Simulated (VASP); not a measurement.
```yaml
crystal:
  lattice:
    - [0.00000, 2.70500, 2.70500]
    - [2.70500, 0.00000, 2.70500]
    - [2.70500, 2.70500, 0.00000]
  atoms:
    - { symbol: Cu, position: [0.00000, 0.00000, 0.00000] }
    - { symbol: Cl, position: [0.25000, 0.25000, 0.25000] }
```

The base run (VASP): PBE GGA, plane waves, VASP's PBE PAW potentials (set 64). Settings: 400 eV cut-off, 8×8×8 Γ-centred mesh, Gaussian smearing of 0.050 eV, potentials Cu Cl.

One setting is varied; ΔE counts from the base run. The base run took about 10 core-seconds. Costs are core time on shared hosts, one run each; read them as rough ratios.

```csv
setting,cost over the base run,electronic steps,ΔE (meV/atom)
base run,reference,13,0.0
"AMIX = 1.0, BMIX = 0.0001, IMIX = 4",within a factor of 2,14,0.0
"AMIX = 0.2, BMIX = 1.0, IMIX = 1",about 2 times,32,0.0
"AMIX = 0.1, BMIX = 3.0, IMIX = 1",about 4 times,45,0.3
"AMIX = 0.05, BMIX = 1.0, IMIX = 1",about 4 times,53,0.0
"AMIX = 0.2, BMIX = 3.0, IMIX = 1",about 4 times,62,0.0
```

Mixing changes the path to self-consistency, not the converged energy. The 0.3 meV/atom at AMIX = 0.1, BMIX = 3.0 is left over from a run that stopped before full self-consistency.

Left out are runs that failed, have no time on record or changed the cell.

The compound is CuCl in the zinc blende structure. The cell was not relaxed at this level.
